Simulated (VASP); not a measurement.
Data:

```xyz
4
Lattice="-2.1970 3.2868 3.8117 2.1970 -3.2868 3.8117 2.1970 3.2868 -3.8117" Properties=species:S:1:pos:R:3 pbc="T T T"
Cs     0.0000     0.0000     1.9487
Cs     0.0000     0.0000     5.6748
O      0.0000     4.0457     0.0000
O      0.0000     2.5279     0.0000
```

Method: PBE GGA, VASP's PBE PAW potentials (set 64) (plane waves; VASP). Settings: 500 eV cut-off, Gaussian smearing of 0.050 eV, potentials Cs_sv O.

Unless said otherwise, spin-orbit coupling is left out, though it shifts the bands of the heavy elements here.

### Question
Predict the band gap (along the path) with the smallest direct gap where there is one.

### Answer

```
Item                                    Value
------------------------------------  -------
band gap (along the path)             1.68 eV
smallest direct gap (along the path)  1.73 eV
```

The absolute energy has meaning only against runs of the same code, potentials and settings.

The structure comes from a computed database's Cs2O2 entry (Immm); how it stands against other phases isn't given here. It was relaxed first.
